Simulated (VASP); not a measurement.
# RbNaZnSe2 (P3m1) in VASP: single point with r2SCAN

Aim: the single point of RbNaZnSe2 with r2SCAN.

All numbers are computed with VASP 6.6.1; they aren't measurements. Logs are shortened: lines on timing, memory, paths and dates and some standing lists are left out, and cuts for length are marked.

## 1. The cell of the first run

It takes space group P3m1 (No. 156, trigonal). Conventional cell: a = 5.151 Å, b = 5.151 Å, c = 6.647 Å, α = 90.00°, β = 90.00°, γ = 120.00°. Na (site symmetry 3m) has 6 Se at 3.22 to 3.56 Å and 3 Rb at 3.71 Å and 3 Zn at 3.78 Å within 4.2 Å. Rb (site symmetry 3m) has 5 Se at 2.99 to 3.47 Å and 3 Zn at 3.63 Å and 3 Na at 3.71 Å within 3.9 Å. Within 3.1 Å of Zn (site symmetry 3m) lie 1 Se at 2.35 Å. Se (site symmetry 3m) has 3 Zn at 3.17 Å and 2 Rb at 3.18 to 3.47 Å and 3 Na at 3.22 Å within 4.2 Å. Within 3.1 Å of Se (site symmetry 3m) lie 1 Zn at 2.35 Å and 3 Rb at 2.99 Å.

## 2. Single point, r2SCAN

Input file POSCAR:

```
RbNaZnSe2
1.0
    8.4087423360      0.0000000000      0.0000000000
    1.5774572650      4.9031104360      0.0000000000
    3.1549145290      1.6902921010      3.7038210400
Na Rb Zn Se
1 1 1 2
Direct
    0.0177264760      0.0000000000      0.9822735240
    0.6839495289      0.3333333333      0.6493838044
    0.3696878215      0.6666666667      0.2969788452
    0.2053826919      0.3333333333      0.1279506414
    0.7232534817      0.6666666667      0.9434131850
```

Input file INCAR.step1:

```
PREC = Accurate
ENCUT = 520
ISMEAR = 0
SIGMA = 0.01
LREAL = F
LASPH = T
NELM = 60
NBANDS = 28
GGA = PE
ALGO = Normal
EDIFF = 1E-4
LWAVE = T
LCHARG = F
```

Input file INCAR.step2:

```
PREC = Accurate
ENCUT = 520
EDIFF = 1E-6
ISMEAR = 0
SIGMA = 0.01
LREAL = F
LASPH = T
NELM = 60
ALGO = Normal
ISIF = 2
LWAVE = F
LCHARG = F
METAGGA = R2SCAN
LMIXTAU = T
NBANDS = 28
ISTART = 1
```

Input file KPOINTS:

```
Automatic mesh
0
Gamma
  6 6 6
```

Potentials or basis: VASP PAW PBE potentials, release 64 (Na_pv, Rb_sv, Zn, Se).

On the command line:

```
$ cat potpaw_PBE.64/Na_pv/POTCAR potpaw_PBE.64/Rb_sv/POTCAR potpaw_PBE.64/Zn/POTCAR potpaw_PBE.64/Se/POTCAR > POTCAR
$ cp INCAR.step1 INCAR
$ mpirun -np 1 vasp_std > vasp.out
$ cp INCAR.step2 INCAR
$ mpirun -np 1 vasp_std > vasp.out
```

OUTCAR:

```text
PREC = Accurate
   ENCUT = 520
   EDIFF = 1E-6
   ISMEAR = 0
   LREAL = F
   LASPH = T
   NELM = 60
   ISIF = 2
   METAGGA = R2SCAN
   ISTART = 1

 ion  position               nearest neighbor table
   1  0.018  0.000  0.982-   2 3.71   2 3.71   2 3.71
   2  0.684  0.333  0.649-   5 2.99   5 2.99   5 2.99   4 3.18   4 3.47   3 3.63   3 3.63   3 3.63
                             1 3.71   1 3.71   1 3.71
   3  0.370  0.667  0.297-   5 2.35   2 3.63   2 3.63   2 3.63
   4  0.205  0.333  0.128-   2 3.18   2 3.47
   5  0.723  0.667  0.943-   3 2.35   2 2.99   2 2.99   2 2.99

  LATTYP: Found a hexagonal cell.
 ALAT       =     5.1506177657
 C/A-ratio  =     1.2904587251

  Lattice vectors:

 A1 = (  -3.1549145290,  -1.6902921010,  -3.7038210400)
 A2 = (   1.5774572650,   4.9031104360,   0.0000000000)
 A3 = (   5.2538278070,  -1.6902921010,  -3.7038210400)

Analysis of symmetry for initial positions (statically):
=====================================================================
 Subroutine PRICEL returns:
 Original cell was already a primitive cell.

 Routine SETGRP: Setting up the symmetry group for a
 hexagonal supercell.

 Subroutine GETGRP returns: Found  6 space group operations
 (whereof  6 operations were pure point group operations)
 out of a pool of 24 trial point group operations.

The static configuration has the point symmetry C_3v.

Analysis of symmetry for dynamics (positions and initial velocities):
=====================================================================
 Subroutine PRICEL returns:
 Original cell was already a primitive cell.

 Routine SETGRP: Setting up the symmetry group for a
 hexagonal supercell.

 Subroutine GETGRP returns: Found  6 space group operations
 (whereof  6 operations were pure point group operations)
 out of a pool of 24 trial point group operations.

The dynamic configuration has the point symmetry C_3v.

 Subroutine INISYM returns: Found  6 space group operations
 (whereof  6 operations are pure point group operations),
 and found     1 'primitive' translations

----------------------------------------------------------------------------------------

                                     Primitive cell

  volume of cell :     152.7048

  direct lattice vectors                    reciprocal lattice vectors
     8.408742336  0.000000000  0.000000000     0.118923849 -0.038260874 -0.083838426
     1.577457265  4.903110436  0.000000000     0.000000000  0.203952167 -0.093076510
     3.154914529  1.690292101  3.703821040     0.000000000  0.000000000  0.269991446

  length of vectors
     8.408742336  5.150617766  5.150617766     0.150451513  0.224186805  0.269991446

  position of ions in fractional coordinates (direct lattice)
     0.017726476  1.000000000  0.982273524
     0.683949529  0.333333333  0.649383804
     0.369687822  0.666666667  0.296978845
     0.205382692  0.333333333  0.127950641
     0.723253482  0.666666667  0.943413185

  ion indices of the primitive-cell ions
   primitive index   ion index
                 1           1
                 2           2
                 3           3
                 4           4
                 5           5

----------------------------------------------------------------------------------------

 KPOINTS: Automatic mesh

Automatic generation of k-mesh.
 Grid dimensions read from file:
 generate k-points for:    6    6    6

 Generating k-lattice:

  Cartesian coordinates                     Fractional coordinates (reciprocal lattice)
     0.019820641 -0.006376812 -0.013973071     0.166666667  0.000000000  0.000000000
     0.000000000  0.033992028 -0.015512752     0.000000000  0.166666667  0.000000000
     0.000000000  0.000000000  0.044998574     0.000000000  0.000000000  0.166666667

  Length of vectors
     0.025075252  0.037364467  0.044998574

  Shift w.r.t. Gamma in fractional coordinates (k-lattice)
     0.000000000  0.000000000  0.000000000

 Subroutine IBZKPT returns following result:
 ===========================================

 Found     34 irreducible k-points:

 Following reciprocal coordinates:
            Coordinates               Weight
  0.000000  0.000000  0.000000      1.000000
  0.166667  0.000000  0.000000      2.000000
  0.333333  0.000000  0.000000      2.000000
  0.500000  0.000000 -0.000000      1.000000
  0.000000  0.166667  0.000000      6.000000
  0.166667  0.166667  0.000000      6.000000
[... 16 lines left out ...]
  0.500000  0.333333  0.166667     12.000000
 -0.333333  0.333333  0.166667      6.000000
 [... further k-points ...]
   k-points           NKPTS =     34   k-points in BZ     NKDIM =     34   number of bands    NBANDS=     28
   number of dos      NEDOS =    301   number of ions     NIONS =      5
   total plane-waves  NPLWV = 102400
   dimension x,y,z NGX =    64 NGY =   40 NGZ =   40
   dimension x,y,z NGXF=   128 NGYF=   80 NGZF=   80
   ions per type =               1   1   1   2
   NGX,Y,Z   is equivalent  to a cutoff of  12.65, 12.91, 12.91 a.u.
   NGXF,Y,Z  is equivalent  to a cutoff of  25.31, 25.82, 25.82 a.u.
 SYSTEM =  unknown system
   PREC   = accura    normal or accurate (medium, high low for compatibility)
   ISTART =      1    job   : 0-new  1-cont  2-samecut
   ICHARG =      0    charge: 1-file 2-atom 10-const
   ISPIN  =      1    spin polarized calculation?
   LNONCOLLINEAR =      F non collinear calculations
   LSORBIT =      F    spin-orbit coupling
   LASPH  =      T    aspherical Exc in radial PAW
   ENCUT  =  520.0 eV  38.22 Ry    6.18 a.u.  15.63  9.58  9.58*2*pi/ulx,y,z
   NELM   =     60;   NELMIN=  2; NELMDL=  0     # of ELM steps
   EDIFF  = 0.1E-05   stopping-criterion for ELM
   LREAL  =      F    real-space projection
   EDIFFG = 0.1E-04   stopping-criterion for IOM
   NSW    =      0    number of steps for IOM
   IBRION =     -1    ionic relax: 0-MD 1-quasi-New 2-CG
   NFREE  =      0    steps in history (QN), initial steepest desc. (CG)
   ISIF   =      2    stress and relaxation
   ISYM   =      2    0-nonsym 1-usesym 2-fastsym
   POTIM  = 0.5000    time-step for ionic-motion
   TEBEG  =    0.0;   TEEND  =   0.0 temperature during run
   PSTRESS=    0.0 pullay stress
   NELECT =      40.0000    total number of electrons
   NUPDOWN=      -1.0000    fix difference up-down
   EMIN   =  10.00;   EMAX   =-10.00  energy-range for DOS
   EFERMI =   0.00;   METHOD = LEGACY
   ISMEAR =     0;   SIGMA  =   0.01  broadening in eV -4-tet -1-fermi 0-gaus
   EFERMI_NEDOS =   21; number of points for ismear=-14 and -15
   IALGO  =     38    algorithm
   IMIX   =      4    mixing-type and parameters
     AMIX     =   0.40;   BMIX     =  1.00
     AMIX_MAG =   1.60;   BMIX_MAG =  1.00
  volume/ion in A,a.u.               =      30.54       206.10
  Fermi-wavevector in a.u.,A,eV,Ry     =   1.047476  1.979442 14.928383  1.097205
  Thomas-Fermi vector in A             =   2.182357
   LORBIT       =      0    0 simple, 1 ext, 2 COOP (PROOUT), +10 PAW based schemes
   METAGGA = R2SCAN    functional components
   LHFCALC =     F    Hartree Fock is set to
   AEXX    =    0.0000 exact exchange contribution
   IVDW    =     0    specifies the selected vdW correction
   LEPSILON=     F    determine dielectric tensor
   LRPA    =     F    only Hartree local field effects (RPA)
 non-spin polarized calculation
 Gauss-broadening in eV      SIGMA  =   0.01
  energy-cutoff  :      520.00
  volume of cell :      152.70
 maximum number of plane-waves:      4176
 NGX is ok and might be reduce to    64
   NGX = 31   NGY = 19   NGZ = 19

 number of electron      39.9999995 magnetization

 Free energy of the ion-electron system (eV)
  ---------------------------------------------------
  ext. energy  EPLUGINS =         0.00000000
  ---------------------------------------------------
  free energy    TOTEN  =       -58.27281777 eV

  energy without entropy =      -58.27281777  energy(sigma->0) =      -58.27281777

 E-fermi :  -0.0617     XC(G=0):  -8.3847

 val. band max:       -0.1457097758   @ k =   0.0000   0.5000   0.0000
 cond. band min:       0.0053355076   @ k =   0.0000   0.0000   0.0000
 fundamental gap:      0.1510452834
 Fermi energy:        -0.0616872879

 k-point     1 :       0.0000    0.0000    0.0000
  band No.  band energies     occupation
      1     -25.9947      2.00000
      2     -24.7903      2.00000
      3     -24.7652      2.00000
      4     -24.7651      2.00000
      5     -11.8583      2.00000
      6     -11.5667      2.00000
[... 20 lines left out ...]
     27       6.8507      0.00000
     28       7.5846      0.00000

 k-point     2 :       0.1667    0.0000    0.0000
  band No.  band energies     occupation
      1     -25.9947      2.00000
      2     -24.7903      2.00000
      3     -24.7652      2.00000
      4     -24.7651      2.00000
      5     -11.8542      2.00000
      6     -11.6103      2.00000
[... 20 lines left out ...]
     27       6.9039      0.00000
     28       7.4471      0.00000

 k-point     3 :       0.3333    0.0000    0.0000
  band No.  band energies     occupation
      1     -25.9946      2.00000
      2     -24.7903      2.00000
      3     -24.7652      2.00000
      4     -24.7651      2.00000
      5     -11.8430      2.00000
      6     -11.6929      2.00000
[... 20 lines left out ...]
     27       7.3265      0.00000
     28       7.3265      0.00000

 k-point     4 :       0.5000    0.0000   -0.0000
  band No.  band energies     occupation
      1     -25.9945      2.00000
      2     -24.7903      2.00000
      3     -24.7652      2.00000
      4     -24.7651      2.00000
      5     -11.8335      2.00000
      6     -11.7350      2.00000
[... 578 lines left out ...]
     27       6.8273      0.00000
     28       7.5935      0.00000

 k-point    23 :       0.5000    0.3333    0.1667
  band No.  band energies     occupation
      1     -25.9898      2.00000
      2     -24.7903      2.00000
      3     -24.7656      2.00000
      4     -24.7652      2.00000
      5     -12.0426      2.00000
      6     -11.7359      2.00000
[... 20 lines left out ...]
     27       7.3330      0.00000
     28       7.7828      0.00000

 k-point    24 :      -0.3333    0.3333    0.1667
  band No.  band energies     occupation
      1     -25.9897      2.00000
      2     -24.7903      2.00000
      3     -24.7656      2.00000
      4     -24.7652      2.00000
      5     -12.0348      2.00000
      6     -11.7750      2.00000
[... 20 lines left out ...]
     27       7.5178      0.00000
     28       7.7426      0.00000

 [... further k-points ...]

------------------------ aborting loop because EDIFF is reached ----------------------------------------

  FORCE on cell =-STRESS in cart. coord.  units (eV):
  Direction    XX          YY          ZZ          XY          YZ          ZX
  --------------------------------------------------------------------------------------
  -------------------------------------------------------------------------------------
  Total        0.0470999      0.0292310      0.0370739     -0.0064127      0.0045208     -0.0140516
  in kB        0.4941717      0.3066912      0.3889790     -0.0672815      0.0474318     -0.1474293
  external PRESSURE =       0.3966140 kB  Pullay stress =       0.0000000 kB

 VOLUME and BASIS-vectors are now :
 -----------------------------------------------------------------------------
  energy-cutoff  :      520.00
  volume of cell :      152.70
      direct lattice vectors                 reciprocal lattice vectors
     8.408742336  0.000000000  0.000000000     0.118923849 -0.038260874 -0.083838426
     1.577457265  4.903110436  0.000000000     0.000000000  0.203952167 -0.093076510
     3.154914529  1.690292101  3.703821040     0.000000000  0.000000000  0.269991446

 POSITION                                       TOTAL-FORCE (eV/Angst)
 -----------------------------------------------------------------------------------
      3.24805      1.66033      3.63817        -0.006941      0.002233      0.004893
      8.32572      2.73202      2.40520         0.001613     -0.000519     -0.001137
      5.09719      3.77072      1.09996        -0.010806      0.003477      0.007618
      2.65650      1.85064      0.47391        -0.005812      0.001870      0.004098
     10.10968      4.86338      3.49423         0.021947     -0.007061     -0.015472
 -----------------------------------------------------------------------------------
    total drift:                               -0.006674      0.002797      0.004270

  FREE ENERGIE OF THE ION-ELECTRON SYSTEM (eV)
  ---------------------------------------------------
  free  energy   TOTEN  =       -58.2728177703 eV

  energy  without entropy=      -58.2728177703  energy(sigma->0) =      -58.27281777
```

Run time: 5 min. Hardware: 1 thread of Intel Xeon 6975P-C (Granite Rapids), shared host; peak memory 0.46 GiB.

Results:

```yaml
Free_energy: -58.2728 eV
Pressure: 0.0 GPa
Largest_force: 0.028 eV/Å
Band_gap_on_the_k_mesh: 0.15 eV, indirect (least direct gap 0.24 eV)
```

Forces in eV/Å, atoms in the order of the input:
```
Na  -0.007  0.002  0.005
Rb   0.002 -0.001 -0.001
Zn  -0.011  0.003  0.008
Se  -0.006  0.002  0.004
Se   0.022 -0.007 -0.015
```

Levels at points of the mesh, in eV from the valence-band top:
```csv
k point,band 17,band 18,band 19,band 20,band 21,band 22,band 23,band 24
"(0.00, 0.00, 0.00)",-0.99,-0.50,-0.50,-0.09,0.15,4.33,4.83,4.83
"(0.50, 0.00, 0.00)",-0.92,-0.92,-0.60,-0.60,1.46,4.37,4.58,4.58
"(0.00, 0.50, 0.00)",-1.30,-0.93,-0.44,0.00,1.83,4.39,4.93,4.96
"(0.50, 0.50, 0.00)",-1.27,-1.05,-0.50,-0.16,2.01,3.93,5.11,5.72
```

Caveat: the PAW data sets were made with another functional, which shifts forces and pressure a little. A k mesh can miss the band edges.
